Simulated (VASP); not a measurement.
These are TPSS meta-GGA, VASP's PBE PAW potentials (set 64) (plane waves; VASP) values and carry that method's errors.

VASP ran on this input.

### INCAR
```
SYSTEM = HfB2
PREC = Accurate
ENCUT = 520
EDIFF = 1E-7
NELM = 100
ALGO = Normal
LREAL = .FALSE.
LASPH = .TRUE.
ISMEAR = 1
SIGMA = 0.1
METAGGA = TPSS
LMIXTAU = .TRUE.
LMAXMIX = 6
LWAVE = .FALSE.
LCHARG = .FALSE.
ISIF = 4
IBRION = 2
NSW = 30
EDIFFG = -0.01
```

POSCAR:
```
HfB2
1
    1.5508865354    -2.6862145045     0.0000000000
    1.5508865354     2.6862145045     0.0000000000
    0.0000000000     0.0000000000     3.4314771066
Hf B
1 2
Direct
  0.0000000000   0.0000000000   0.0000000000
  0.3333330000   0.6666670000   0.5000000000
  0.6666670000   0.3333330000   0.5000000000
```

### KPOINTS
```
Automatic mesh
0
Gamma
11 11 9
0 0 0
```

POTCAR, in this order: Hf_pv B (PBE.64 set). Program: vasp_std.

The run wrote:

File OUTCAR:
```
 ion  position               nearest neighbor table
   1  0.000  0.000  0.000-   2 2.48   3 2.48   2 2.48   3 2.48   3 2.48   3 2.48   2 2.48   2 2.48
                             3 2.48   3 2.48   2 2.48   2 2.48
   2  0.333  0.667  0.500-   3 1.79   3 1.79   3 1.79   1 2.48   1 2.48   1 2.48   1 2.48   1 2.48
                             1 2.48
   3  0.667  0.333  0.500-   2 1.79   2 1.79   2 1.79   1 2.48   1 2.48   1 2.48   1 2.48   1 2.48
                             1 2.48
  LATTYP: Found a hexagonal cell.
 ALAT       =     3.1017732686
 C/A-ratio  =     1.1062952735
 Subroutine PRICEL returns:
 Original cell was already a primitive cell.
 Subroutine GETGRP returns: Found 24 space group operations
The static configuration has the point symmetry D_6h.
The dynamic configuration has the point symmetry D_6h.
 Subroutine INISYM returns: Found 24 space group operations
 Subroutine IBZKPT returns following result:
 Found     80 irreducible k-points:

 Following reciprocal coordinates:
            Coordinates               Weight
  0.000000  0.000000  0.000000      1.000000
  0.090909 -0.000000  0.000000      6.000000
  0.181818  0.000000  0.000000      6.000000
  0.272727 -0.000000  0.000000      6.000000
  0.363636  0.000000  0.000000      6.000000
  0.454545  0.000000  0.000000      6.000000
  0.090909  0.090909  0.000000      6.000000
  0.181818  0.090909  0.000000     12.000000
  0.272727  0.090909  0.000000     12.000000
  0.363636  0.090909  0.000000     12.000000
  0.454545  0.090909  0.000000      6.000000
  0.181818  0.181818  0.000000      6.000000
  0.272727  0.181818  0.000000     12.000000
  0.363636  0.181818  0.000000     12.000000
  0.272727  0.272727  0.000000      6.000000
  0.363636  0.272727  0.000000      6.000000
  0.000000  0.000000  0.111111      2.000000
  0.090909 -0.000000  0.111111     12.000000
  0.181818  0.000000  0.111111     12.000000
  0.272727 -0.000000  0.111111     12.000000
  0.363636  0.000000  0.111111     12.000000
  0.454545  0.000000  0.111111     12.000000
  0.090909  0.090909  0.111111     12.000000
  0.181818  0.090909  0.111111     24.000000
  0.272727  0.090909  0.111111     24.000000
  0.363636  0.090909  0.111111     24.000000
  0.454545  0.090909  0.111111     12.000000
  0.181818  0.181818  0.111111     12.000000
  0.272727  0.181818  0.111111     24.000000
  0.363636  0.181818  0.111111     24.000000
  0.272727  0.272727  0.111111     12.000000
  0.363636  0.272727  0.111111     12.000000
  0.000000  0.000000  0.222222      2.000000
  0.090909 -0.000000  0.222222     12.000000
  0.181818  0.000000  0.222222     12.000000
  0.272727 -0.000000  0.222222     12.000000
  0.363636  0.000000  0.222222     12.000000
  0.454545  0.000000  0.222222     12.000000
  0.090909  0.090909  0.222222     12.000000
  0.181818  0.090909  0.222222     24.000000
   k-points           NKPTS =     80   k-points in BZ     NKDIM =     80   number of bands    NBANDS=     12
   number of dos      NEDOS =    301   number of ions     NIONS =      3
   total plane-waves  NPLWV =  16128
   dimension x,y,z NGX =    24 NGY =   24 NGZ =   28
   dimension x,y,z NGXF=    48 NGYF=   48 NGZF=   56
   ions per type =               1   2
   PREC   = accura    normal or accurate (medium, high low for compatibility)
   ISTART =      0    job   : 0-new  1-cont  2-samecut
   ICHARG =      2    charge: 1-file 2-atom 10-const
   ISPIN  =      1    spin polarized calculation?
   LNONCOLLINEAR =      F non collinear calculations
   LSORBIT =      F    spin-orbit coupling
   INIWAV =      1    electr: 0-lowe 1-rand  2-diag
   ENCUT  =  520.0 eV  38.22 Ry    6.18 a.u.   5.77  5.77  6.38*2*pi/ulx,y,z
...
```

**OSZICAR**
```
       N       E                     dE             d eps       ncg     rms          rms(c)
DAV:   1     0.680794815416E+02    0.68079E+02   -0.97389E+03  1920   0.153E+03
DAV:   2    -0.102530644347E+02   -0.78333E+02   -0.72487E+02  2664   0.354E+02
DAV:   3    -0.137270147799E+02   -0.34740E+01   -0.33914E+01  2632   0.585E+01
DAV:   4    -0.137939155159E+02   -0.66901E-01   -0.66624E-01  2484   0.873E+00
DAV:   5    -0.137958264300E+02   -0.19109E-02   -0.19099E-02  2648   0.118E+00    0.687E+01
DAV:   6    -0.307858164646E+02   -0.16990E+02   -0.14803E+01  1920   0.590E+01    0.331E+01
DAV:   7    -0.297126672084E+02    0.10731E+01   -0.44824E+00  2400   0.182E+01    0.150E+01
DAV:   8    -0.305385412029E+02   -0.82587E+00   -0.41135E-01  2116   0.792E+00    0.120E+01
DAV:   9    -0.304625399725E+02    0.76001E-01   -0.57201E-02  2348   0.196E+00    0.477E+00
DAV:  10    -0.305955534609E+02   -0.13301E+00   -0.23541E-01  2348   0.540E+00    0.328E-01
DAV:  11    -0.306501281310E+02   -0.54575E-01   -0.25625E-02  2092   0.200E+00    0.976E-01
DAV:  12    -0.306492212401E+02    0.90689E-03   -0.74960E-04  2400   0.344E-01    0.104E-01
DAV:  13    -0.306500686454E+02   -0.84741E-03   -0.80114E-04  2028   0.322E-01    0.257E-01
DAV:  14    -0.306506112626E+02   -0.54262E-03   -0.26674E-04  2060   0.218E-01    0.168E-01
DAV:  15    -0.306506997707E+02   -0.88508E-04   -0.33301E-05  2248   0.816E-02    0.313E-02
DAV:  16    -0.306507033172E+02   -0.35465E-05   -0.21486E-06  2408   0.144E-02    0.886E-03
DAV:  17    -0.306507025253E+02    0.79196E-06   -0.34380E-07  2304   0.632E-03    0.705E-03
DAV:  18    -0.306507032084E+02   -0.68314E-06   -0.65629E-08  1220   0.276E-03    0.524E-04
DAV:  19    -0.306507031312E+02    0.77175E-07   -0.96171E-09  1160   0.111E-03
   1 F= -.30650703E+02 E0= -.30650668E+02  d E =-.306507E+02
       N       E                     dE             d eps       ncg     rms          rms(c)
DAV:   1    -0.306511266704E+02   -0.42346E-03   -0.23232E-02  2064   0.135E+00    0.190E-01
DAV:   2    -0.306509340134E+02    0.19266E-03   -0.29955E-04  2332   0.158E-01    0.810E-02
DAV:   3    -0.306508850218E+02    0.48992E-04   -0.91152E-05  2336   0.884E-02    0.255E-02
DAV:   4    -0.306508713064E+02    0.13715E-04   -0.17431E-05  2428   0.380E-02    0.145E-02
DAV:   5    -0.306508820154E+02   -0.10709E-04   -0.48608E-06  2220   0.282E-02    0.104E-02
DAV:   6    -0.306508796989E+02    0.23165E-05   -0.19573E-06  2272   0.167E-02    0.332E-03
DAV:   7    -0.306508828669E+02   -0.31680E-05   -0.96700E-07  2236   0.118E-02    0.141E-03
DAV:   8    -0.306508830621E+02   -0.19528E-06   -0.24144E-08  1060   0.175E-03    0.781E-04
DAV:   9    -0.306508830510E+02    0.11140E-07   -0.11216E-09  1020   0.337E-04
   2 F= -.30650883E+02 E0= -.30650840E+02  d E =-.179920E-03
```

OUTCAR:
```
------------------------ aborting loop because EDIFF is reached ----------------------------------------
  FORCE on cell =-STRESS in cart. coord.  units (eV):
  Direction    XX          YY          ZZ          XY          YZ          ZX
  --------------------------------------------------------------------------------------
  Total        1.4737712      1.4737714      1.5098659      0.0000000      0.0000000     -0.0000000
  in kB       82.5864540     82.5864687     84.6091141      0.0000000      0.0000000     -0.0000000
  external PRESSURE =      83.2606789 kB  Pullay stress =       0.0000000 kB
  volume of cell :       28.59
      direct lattice vectors                 reciprocal lattice vectors
     1.552572216 -2.689134201  0.000000000     0.322046211 -0.185933450  0.000000000
     1.552572216  2.689134201  0.000000000     0.322046211  0.185933450  0.000000000
    -0.000000000  0.000000000  3.424029792    -0.000000000  0.000000000  0.292053534
 POSITION                                       TOTAL-FORCE (eV/Angst)
 -----------------------------------------------------------------------------------
      1.55257      2.68913      0.00000         0.000000      0.000000     -0.000000
      1.55257      0.89638      1.71201        -0.000000     -0.000000      0.000000
      1.55257     -0.89638      1.71201         0.000000      0.000000     -0.000000
 -----------------------------------------------------------------------------------
    total drift:                                0.000000      0.000000      0.000000
  FREE ENERGIE OF THE ION-ELECTRON SYSTEM (eV)
  ---------------------------------------------------
  free  energy   TOTEN  =       -30.6508830510 eV

  energy  without entropy=      -30.6507532131  energy(sigma->0) =      -30.65083977

 reached required accuracy - stopping structural energy minimisation
```
(Selected blocks of OUTCAR.)

**CONTCAR**
```
HfB2
   1.00000000000000
     1.5525722164008611   -2.6891342013746349    0.0000000000000000
     1.5525722164008611    2.6891342013746349    0.0000000000000000
    -0.0000000000000000    0.0000000000000000    3.4240297918673299
  Hf              B
     1     2
Direct
     0.0000000000000000    1.0000000000000000    0.0000000000000000
     0.3333330000000032    0.6666669999999968    0.5000000000000000
     0.6666669999999968    0.3333330000000032    0.5000000000000000
```

OUTCAR:
```
 val. band max:        7.7853732545   @ k =   0.1818   0.1818   0.1111

 cond. band min:       7.9810301768   @ k =   0.2727   0.1818   0.0000


 Fermi energy:         7.9588091115

 k-point     1 :       0.0000    0.0000    0.0000
  band No.  band energies     occupation
      1     -22.7529      2.00000
      2     -22.2186      2.00000
      3     -22.2185      2.00000
      4      -6.1437      2.00000
      5       4.8112      2.00000
      6       4.9444      2.00000
      7       4.9444      2.00000
      8       5.2329      2.00000
      9      12.2433      0.00000
     10      12.2433      0.00000
     11      12.9300      0.00000
     12      12.9300      0.00000

 k-point     2 :       0.0909   -0.0000    0.0000
  band No.  band energies     occupation
      1     -22.7410      2.00000
      2     -22.2917      2.00000
      3     -22.2346      2.00000
      4      -5.9574      2.00000
      5       4.4339      2.00000
      6       4.9425      2.00000
      7       4.9934      2.00000
      8       5.0624      2.00000
      9      11.5845      0.00000
     10      12.1090      0.00000
     11      12.1103      0.00000
     12      12.4733      0.00000

 k-point     3 :       0.1818    0.0000    0.0000
  band No.  band energies     occupation
      1     -22.7089      2.00000
      2     -22.4831      2.00000
      3     -22.2774      2.00000
      4      -5.4243      2.00000
      5       3.2584      2.00000
      6       4.6663      2.00000
      7       4.8971      2.00000
      8       5.3942      2.00000
      9      10.4146      0.00000
     10      11.7787      0.00000
     11      11.8415      0.00000
     12      12.5106      0.00000

 k-point     4 :       0.2727   -0.0000    0.0000
  band No.  band energies     occupation
      1     -22.7240      2.00000
      2     -22.6666      2.00000
      3     -22.3329      2.00000
      4      -4.6069      2.00000
      5       1.8660      2.00000
      6       4.2417      2.00000
...
```

Unless said otherwise, spin-orbit coupling is left out, though it shifts the bands of the heavy elements here.

The compound is HfB2 in the AlB2 type structure. It is a metal: the "val. band max" and "cond. band min" printed above are only the levels on this k-mesh next to the Fermi energy, not the edges of a real gap. This cell is one point of a volume scan, at 0.97 of the reference volume. Symmetry was kept, so distortions that lower it aren't found.
